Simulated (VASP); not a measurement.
# NbSiO4 (Amm2) in VASP: further runs

The runs below take NbSiO4 through relaxation of cell and atoms, with PBE.

All numbers are computed with VASP 6.6.1; they aren't measurements. Logs are shortened: lines on timing, memory, paths and dates and some standing lists are left out, and cuts for length are marked.

## (1) Starting point

The structure is orthorhombic, space group Amm2 (No. 38). Conventional cell: a = 6.045 Å, b = 5.724 Å, c = 8.262 Å, α = 90.00°, β = 90.00°, γ = 90.00°. Around Nb (site symmetry m) lie 6 O at 1.94 to 2.20 Å. Si (site symmetry mm2) is surrounded by 4 O at 1.64 to 1.67 Å. Si (site symmetry mm2) has 4 O at 1.62 to 1.65 Å as nearest neighbours. O (site symmetry m) has 1 Si at 1.64 Å as nearest neighbours. Around O (site symmetry m) lie 1 Si at 1.67 Å. O (site symmetry m) has 1 Si at 1.62 Å as nearest neighbours. Around O (site symmetry m) lie 1 Si at 1.65 Å.

The cell was built by a generator and needn't be a form met in nature.

## (2) Relaxation of cell and atoms, PBE

File INCAR:

```
SYSTEM = NbSiO4
PREC = Accurate
ENCUT = 520
EDIFF = 1E-6
ISMEAR = 0
SIGMA = 0.1
LREAL = .FALSE.
LASPH = .TRUE.
NELM = 120
ALGO = Normal
ISIF = 3
LWAVE = .FALSE.
LCHARG = .FALSE.
GGA = PE
IBRION = 2
NSW = 90
EDIFFG = -0.01
KPAR = 8
```

File KPOINTS:

```
regular mesh
0
G
  5 5 5
  0 0 0
```

File POSCAR:

```
NbSiO4
1.0
    6.0449476000      0.0000000000      0.0000000000
    0.0000000000      2.8620877300      4.1309125700
    0.0000000000     -2.8620877300      4.1309125700
Nb Si O
2 2 8
Direct
    0.7679199100      0.9896606000      0.9896606000
    0.2320800900      0.9896606000      0.9896606000
    0.5000000000      0.6357571000      0.6357571000
    0.0000000000      0.3397168400      0.3397168400
    0.2854471200      0.7577624100      0.7577624100
    0.7145528800      0.7577624100      0.7577624100
    0.5000000000      0.2806042500      0.7689103300
    0.5000000000      0.7689103300      0.2806042500
    0.2173064600      0.2254694900      0.2254694900
    0.7826935400      0.2254694900      0.2254694900
    0.0000000000      0.2283758500      0.6910973600
    0.0000000000      0.6910973600      0.2283758500
```

Potentials or basis: VASP PAW PBE potentials, release 64 (Nb_sv, Si, O).

Run with:

```
$ cat potpaw_PBE.64/Nb_sv/POTCAR potpaw_PBE.64/Si/POTCAR potpaw_PBE.64/O/POTCAR > POTCAR
$ mpirun -np 8 vasp_std > vasp.out
```

OUTCAR:

```text
SYSTEM = NbSiO4
   PREC = Accurate
   ENCUT = 520
   EDIFF = 1E-6
   ISMEAR = 0
   LREAL = .FALSE.
   LASPH = .TRUE.
   NELM = 120
   ISIF = 3
   GGA = PE
   IBRION = 2
   NSW = 90
   EDIFFG = -0.01

 ion  position               nearest neighbor table
   1  0.768  0.990  0.990-   6 1.94  10 1.95  11 2.10  12 2.10   8 2.20   7 2.20   2 2.81
   2  0.232  0.990  0.990-   5 1.94   9 1.95  11 2.10  12 2.10   8 2.20   7 2.20   1 2.81
   3  0.500  0.636  0.636-   5 1.64   6 1.64   7 1.67   8 1.67
   4  0.000  0.340  0.340-   9 1.62  10 1.62  11 1.65  12 1.65
   5  0.285  0.758  0.758-   3 1.64   2 1.94
   6  0.715  0.758  0.758-   3 1.64   1 1.94
   7  0.500  0.281  0.769-   3 1.67   2 2.20   1 2.20
   8  0.500  0.769  0.281-   3 1.67   2 2.20   1 2.20
   9  0.217  0.225  0.225-   4 1.62   2 1.95
  10  0.783  0.225  0.225-   4 1.62   1 1.95
  11  0.000  0.228  0.691-   4 1.65   2 2.10   1 2.10
  12  0.000  0.691  0.228-   4 1.65   2 2.10   1 2.10

  LATTYP: Found a base centered orthorhombic cell.
 ALAT       =     5.7241754600
 B/A-ratio  =     1.4433214352
 C/A-ratio  =     1.0560381390

  Lattice vectors:

 A1 = (   0.0000000000,   2.8620877300,  -4.1309125700)
 A2 = (   0.0000000000,   2.8620877300,   4.1309125700)
 A3 = (   6.0449476000,   0.0000000000,   0.0000000000)

Analysis of symmetry for initial positions (statically):
=====================================================================
 Subroutine PRICEL returns:
 Original cell was already a primitive cell.

 Routine SETGRP: Setting up the symmetry group for a
 base centered orthorhombic supercell.

 Subroutine GETGRP returns: Found  4 space group operations
 (whereof  4 operations were pure point group operations)
 out of a pool of  8 trial point group operations.

The static configuration has the point symmetry C_2v.

Analysis of symmetry for dynamics (positions and initial velocities):
=====================================================================
 Subroutine PRICEL returns:
 Original cell was already a primitive cell.

 Routine SETGRP: Setting up the symmetry group for a
 base centered orthorhombic supercell.

 Subroutine GETGRP returns: Found  4 space group operations
 (whereof  4 operations were pure point group operations)
 out of a pool of  8 trial point group operations.

The dynamic configuration has the point symmetry C_2v.

 Subroutine INISYM returns: Found  4 space group operations
 (whereof  4 operations are pure point group operations),
 and found     1 'primitive' translations

----------------------------------------------------------------------------------------

                                     Primitive cell

  volume of cell :     142.9392

  direct lattice vectors                    reciprocal lattice vectors
     6.044947600  0.000000000  0.000000000     0.165427406  0.000000000  0.000000000
     0.000000000  2.862087730  4.130912570     0.000000000  0.174697650  0.121038630
     0.000000000 -2.862087730  4.130912570     0.000000000 -0.174697650  0.121038630

  length of vectors
     6.044947600  5.025533289  5.025533289     0.165427406  0.212531454  0.212531454

  position of ions in fractional coordinates (direct lattice)
     0.767919910  0.989660600  0.989660600
     0.232080090  0.989660600  0.989660600
     0.500000000  0.635757100  0.635757100
     0.000000000  0.339716840  0.339716840
     0.285447120  0.757762410  0.757762410
     0.714552880  0.757762410  0.757762410
     0.500000000  0.280604250  0.768910330
     0.500000000  0.768910330  0.280604250
     0.217306460  0.225469490  0.225469490
     0.782693540  0.225469490  0.225469490
     0.000000000  0.228375850  0.691097360
     0.000000000  0.691097360  0.228375850

  ion indices of the primitive-cell ions
   primitive index   ion index
                 1           1
                 2           2
                 3           3
                 4           4
                 5           5
                 6           6
                 7           7
                 8           8
                 9           9
                10          10
                11          11
                12          12

----------------------------------------------------------------------------------------

 KPOINTS: regular mesh

Automatic generation of k-mesh.
 Grid dimensions read from file:
 generate k-points for:    5    5    5

 Generating k-lattice:

  Cartesian coordinates                     Fractional coordinates (reciprocal lattice)
     0.033085481  0.000000000  0.000000000     0.200000000  0.000000000  0.000000000
     0.000000000  0.034939530  0.024207726     0.000000000  0.200000000  0.000000000
     0.000000000 -0.034939530  0.024207726     0.000000000  0.000000000  0.200000000

  Length of vectors
     0.033085481  0.042506291  0.042506291

  Shift w.r.t. Gamma in fractional coordinates (k-lattice)
     0.000000000  0.000000000  0.000000000

 Subroutine IBZKPT returns following result:
 ===========================================

 Found     27 irreducible k-points:

 Following reciprocal coordinates:
            Coordinates               Weight
  0.000000  0.000000  0.000000      1.000000
  0.200000  0.000000  0.000000      2.000000
  0.400000  0.000000  0.000000      2.000000
  0.000000  0.200000  0.000000      4.000000
  0.200000  0.200000  0.000000      8.000000
  0.400000  0.200000  0.000000      8.000000
[... 16 lines left out ...]
  0.200000  0.400000  0.400000      4.000000
  0.400000  0.400000  0.400000      4.000000
 [... further k-points ...]
   k-points           NKPTS =     27   k-points in BZ     NKDIM =     27   number of bands    NBANDS=     49
   number of dos      NEDOS =    301   number of ions     NIONS =     12
   total plane-waves  NPLWV =  76800
   dimension x,y,z NGX =    48 NGY =   40 NGZ =   40
   dimension x,y,z NGXF=    96 NGYF=   80 NGZF=   80
   ions per type =               2   2   8
   NGX,Y,Z   is equivalent  to a cutoff of  13.20, 13.23, 13.23 a.u.
   NGXF,Y,Z  is equivalent  to a cutoff of  26.40, 26.46, 26.46 a.u.
 SYSTEM =  NbSiO4
   PREC   = accura    normal or accurate (medium, high low for compatibility)
   ISTART =      0    job   : 0-new  1-cont  2-samecut
   ICHARG =      2    charge: 1-file 2-atom 10-const
   ISPIN  =      1    spin polarized calculation?
   LNONCOLLINEAR =      F non collinear calculations
   LSORBIT =      F    spin-orbit coupling
   LASPH  =      T    aspherical Exc in radial PAW
   ENCUT  =  520.0 eV  38.22 Ry    6.18 a.u.  11.24  9.34  9.34*2*pi/ulx,y,z
   NELM   =    120;   NELMIN=  2; NELMDL= -5     # of ELM steps
   EDIFF  = 0.1E-05   stopping-criterion for ELM
   LREAL  =      F    real-space projection
   EDIFFG = -.1E-01   stopping-criterion for IOM
   NSW    =     90    number of steps for IOM
   IBRION =      2    ionic relax: 0-MD 1-quasi-New 2-CG
   NFREE  =      1    steps in history (QN), initial steepest desc. (CG)
   ISIF   =      3    stress and relaxation
   ISYM   =      2    0-nonsym 1-usesym 2-fastsym
   POTIM  = 0.5000    time-step for ionic-motion
   TEBEG  =    0.0;   TEEND  =   0.0 temperature during run
   PSTRESS=    0.0 pullay stress
   NELECT =      82.0000    total number of electrons
   NUPDOWN=      -1.0000    fix difference up-down
   EMIN   =  10.00;   EMAX   =-10.00  energy-range for DOS
   EFERMI =   0.00;   METHOD = LEGACY
   ISMEAR =     0;   SIGMA  =   0.10  broadening in eV -4-tet -1-fermi 0-gaus
   EFERMI_NEDOS =   21; number of points for ismear=-14 and -15
   IALGO  =     38    algorithm
   IMIX   =      4    mixing-type and parameters
     AMIX     =   0.40;   BMIX     =  1.00
     AMIX_MAG =   1.60;   BMIX_MAG =  1.00
  volume/ion in A,a.u.               =      11.91        80.38
  Fermi-wavevector in a.u.,A,eV,Ry     =   1.360282  2.570560 25.175773  1.850367
  Thomas-Fermi vector in A             =   2.486958
   LORBIT       =      0    0 simple, 1 ext, 2 COOP (PROOUT), +10 PAW based schemes
   GGA     = PE    functional components
   LHFCALC =     F    Hartree Fock is set to
   AEXX    =    0.0000 exact exchange contribution
   IVDW    =     0    specifies the selected vdW correction
   LEPSILON=     F    determine dielectric tensor
   LRPA    =     F    only Hartree local field effects (RPA)
 conjugate gradient relaxation of ions
 non-spin polarized calculation
 Gauss-broadening in eV      SIGMA  =   0.10
  energy-cutoff  :      520.00
  volume of cell :      142.94
 maximum number of plane-waves:      3874
 NGX is ok and might be reduce to    48
   NGX = 23   NGY = 19   NGZ = 19

--------------------------------------- Ionic step        1  -------------------------------------------

 number of electron      82.0000000 magnetization

 Free energy of the ion-electron system (eV)
  ---------------------------------------------------
  ext. energy  EPLUGINS =         0.00000000
  ---------------------------------------------------
  free energy    TOTEN  =      -101.94951705 eV

  energy without entropy =     -101.94951691  energy(sigma->0) =     -101.94951698

------------------------ aborting loop because EDIFF is reached ----------------------------------------

  FORCE on cell =-STRESS in cart. coord.  units (eV):
  Direction    XX          YY          ZZ          XY          YZ          ZX
  --------------------------------------------------------------------------------------
  -------------------------------------------------------------------------------------
  Total       -0.0551809      0.1266052     -0.0047654      0.0000000      0.0000000      0.0000000
  in kB       -0.6185119      1.4190917     -0.0534147      0.0000000      0.0000000      0.0000000
  external PRESSURE =       0.2490551 kB  Pullay stress =       0.0000000 kB
[... 307 lines left out ...]
  energy  without entropy=     -101.9498025098  energy(sigma->0) =     -101.94980262

--------------------------------------- Ionic step        8  -------------------------------------------

 number of electron      81.9999998 magnetization

 Free energy of the ion-electron system (eV)
  ---------------------------------------------------
  ext. energy  EPLUGINS =         0.00000000
  ---------------------------------------------------
  free energy    TOTEN  =      -101.94985373 eV

  energy without entropy =     -101.94985352  energy(sigma->0) =     -101.94985363

 E-fermi :   6.2915     XC(G=0): -10.4899

 val. band max:        5.9686199596   @ k =   0.4000  -0.2000   0.2000
 cond. band min:       6.5934737766   @ k =   0.0000   0.4000   0.4000
 fundamental gap:      0.6248538170
 Fermi energy:         6.2914819560

 k-point     1 :       0.0000    0.0000    0.0000
  band No.  band energies     occupation
      1     -50.4501      2.00000
      2     -50.3703      2.00000
      3     -26.9303      2.00000
      4     -26.8131      2.00000
      5     -26.7635      2.00000
      6     -26.4856      2.00000
[... 1237 lines left out ...]
     48       9.9917      0.00000
     49      10.5942      0.00000

 [... further k-points ...]

------------------------ aborting loop because EDIFF is reached ----------------------------------------

  FORCE on cell =-STRESS in cart. coord.  units (eV):
  Direction    XX          YY          ZZ          XY          YZ          ZX
  --------------------------------------------------------------------------------------
  -------------------------------------------------------------------------------------
  Total        0.0154201     -0.0159741     -0.0431789      0.0000000      0.0000000      0.0000000
  in kB        0.1729616     -0.1791755     -0.4843215      0.0000000      0.0000000      0.0000000
  external PRESSURE =      -0.1635118 kB  Pullay stress =       0.0000000 kB
[... 27 lines left out ...]
  FREE ENERGIE OF THE ION-ELECTRON SYSTEM (eV)
  ---------------------------------------------------
  free  energy   TOTEN  =      -101.9498537318 eV

  energy  without entropy=     -101.9498535245  energy(sigma->0) =     -101.94985363

 reached required accuracy - stopping structural energy minimisation
```

Run time: 84 s. Hardware: 8 MPI ranks of Intel Xeon 6975P-C (Granite Rapids), shared host; peak memory 0.41 GiB.

Results:

| Property | Result |
| --- | --- |
| Free energy | -101.9499 eV |
| Relaxed volume | 11.90 Å³/atom |
| Relaxed cell | a = 6.039 Å, b = 5.025 Å, c = 5.025 Å, α = 69.52°, β = 90.00°, γ = 90.00° |
| Space group after relaxing (to 0.05 Å) | Amm2 (No. 38) |
| Energy gained by relaxing | 0.0 meV/atom |
| Ionic steps | 8 |
| Pressure after relaxing | 0.0 GPa |
| Largest force after relaxing | 0.010 eV/Å |
| Band gap on the k mesh | 0.62 eV, indirect (least direct gap 1.11 eV) |

Forces in eV/Å, atoms in the order of the input:
```
Nb   0.005  0.000 -0.004
Nb  -0.005  0.000 -0.004
Si   0.000  0.000  0.000
Si   0.000  0.000  0.003
O   -0.003  0.000 -0.003
O    0.003  0.000 -0.003
O    0.000 -0.003 -0.003
O    0.000  0.003 -0.003
O    0.003  0.000  0.000
O   -0.003  0.000  0.000
O    0.000  0.005  0.008
O    0.000 -0.005  0.008
```

Step by step:
```
step  energy change (eV)  largest force (eV/Å)  pressure (GPa)  volume (Å³)
   1              0.0000                0.0467            0.02       142.94
   2              0.0000                0.0512           -0.08       142.98
   3             -0.0001                0.0230           -0.04       142.96
   4             -0.0002                0.0125           -0.02       142.91
   5             -0.0002                0.0212            0.00       142.88
   6             -0.0003                0.0153            0.02       142.85
   7             -0.0003                0.0161            0.03       142.84
   8             -0.0003                0.0099           -0.02       142.84
```

Final structure:
```
Nb Si O
1.0
     6.03877    0.00000    0.00000
     0.00000    2.86493    4.12816
     0.00000   -2.86493    4.12816
Nb Si O
2 2 8
Direct
  0.76753 0.98971 0.98971
  0.23247 0.98971 0.98971
  0.50000 0.63555 0.63555
  0.00000 0.34007 0.34007
  0.28527 0.75764 0.75764
  0.71473 0.75764 0.75764
  0.50000 0.28040 0.76836
  0.50000 0.76836 0.28040
  0.21761 0.22580 0.22580
  0.78239 0.22580 0.22580
  0.00000 0.22817 0.69140
  0.00000 0.69140 0.22817
```

Caveat: an odd mesh through Γ misses points on the zone boundary, where band edges often lie.

## (3) Relaxation of cell and atoms, PBE

Changes to INCAR since step 2:

```diff
@@ -3,3 +3,3 @@
 ENCUT = 520
-EDIFF = 1E-6
+EDIFF = 1E-7
 ISMEAR = 0
@@ -15,4 +15,5 @@
 IBRION = 2
-NSW = 90
-EDIFFG = -0.01
+NSW = 60
+EDIFFG = -0.005
+POTIM = 0.3
 KPAR = 8
```

KPOINTS is that of step 2.

File POSCAR:

```
NbSiO4                                  
1.0
    6.0387726158      0.0000000000      0.0000000000
    0.0000000000      2.8649286285      4.1281559587
    0.0000000000     -2.8649286285      4.1281559587
  Nb              Si              O             
     2     2     8
Direct
     0.7675326871474077    0.9897140597545735    0.9897140597545735
     0.2324673128525921    0.9897140597545735    0.9897140597545735
     0.5000000000000000    0.6355480209365824    0.6355480209365824
     1.0000000000000000    0.3400676739030524    0.3400676739030524
     0.2852718136363092    0.7576374873807280    0.7576374873807280
     0.7147281863636910    0.7576374873807280    0.7576374873807280
     0.5000000000000000    0.2803979617149657    0.7683558401285527
     0.5000000000000000    0.7683558401285527    0.2803979617149657
     0.2176081826177457    0.2258013801626662    0.2258013801626662
     0.7823918173822544    0.2258013801626662    0.2258013801626662
     1.0000000000000000    0.2281708218868035    0.6914005568341091
     1.0000000000000000    0.6914005568341091    0.2281708218868035
```

Potentials or basis: VASP PAW PBE potentials, release 64 (Nb_sv, Si, O).

Run with:

```
$ cat potpaw_PBE.64/Nb_sv/POTCAR potpaw_PBE.64/Si/POTCAR potpaw_PBE.64/O/POTCAR > POTCAR
$ mpirun -np 8 vasp_std > vasp.out
```

It took 88 s on 8 MPI ranks of Intel Xeon 6975P-C (Granite Rapids), shared host; peak memory 0.41 GiB.

It converged, with:

| Quantity | Value |
| --- | --- |
| Free energy | -101.9497 eV |
| Relaxed volume | 11.90 Å³/atom |
| Relaxed cell | a = 6.040 Å, b = 5.023 Å, c = 5.023 Å, α = 69.54°, β = 90.00°, γ = 90.00° |
| Space group after relaxing (to 0.05 Å) | Amm2 (No. 38) |
| Energy gained by relaxing | 0.0 meV/atom |
| Ionic steps | 9 |
| Pressure after relaxing | 0.0 GPa |
| Largest force after relaxing | 0.004 eV/Å |
| Band gap on the k mesh | 0.63 eV, indirect (least direct gap 1.11 eV) |

Forces on the atoms (eV/Å):
```
Nb  -0.001  0.000  0.000
Nb   0.001  0.000  0.000
Si   0.000  0.000  0.000
Si   0.000  0.000  0.002
O    0.001  0.000  0.000
O   -0.001  0.000  0.000
O    0.000  0.001 -0.002
O    0.000 -0.001 -0.002
O   -0.002  0.000  0.001
O    0.002  0.000  0.001
O    0.000 -0.004  0.000
O    0.000  0.004  0.000
```

Final structure:
```yaml
crystal:
  lattice:
    - [6.03970, 0.00000, 0.00000]
    - [0.00000, 2.86471, 4.12623]
    - [0.00000, -2.86471, 4.12623]
  atoms:
    - { symbol: Nb, position: [0.76762, 0.98966, 0.98966] }
    - { symbol: Nb, position: [0.23238, 0.98966, 0.98966] }
    - { symbol: Si, position: [0.50000, 0.63541, 0.63541] }
    - { symbol: Si, position: [0.00000, 0.34015, 0.34015] }
    - { symbol: O, position: [0.28519, 0.75749, 0.75749] }
    - { symbol: O, position: [0.71481, 0.75749, 0.75749] }
    - { symbol: O, position: [0.50000, 0.28020, 0.76836] }
    - { symbol: O, position: [0.50000, 0.76836, 0.28020] }
    - { symbol: O, position: [0.21764, 0.22588, 0.22588] }
    - { symbol: O, position: [0.78236, 0.22588, 0.22588] }
    - { symbol: O, position: [0.00000, 0.22853, 0.69152] }
    - { symbol: O, position: [0.00000, 0.69152, 0.22853] }
```

Levels at points of the mesh, in eV from the valence-band top:
| k point | band 38 | band 39 | band 40 | band 41 | band 42 | band 43 | band 44 | band 45 |
| --- | --- | --- | --- | --- | --- | --- | --- | --- |
| (0.00, 0.00, 0.00) | -2.80 | -2.50 | -2.48 | -0.92 | 1.22 | 1.76 | 1.91 | 2.01 |

Caveat: an odd mesh through Γ misses points on the zone boundary, where band edges often lie. PBE gaps usually lie below the measured ones, often by a third to a half.
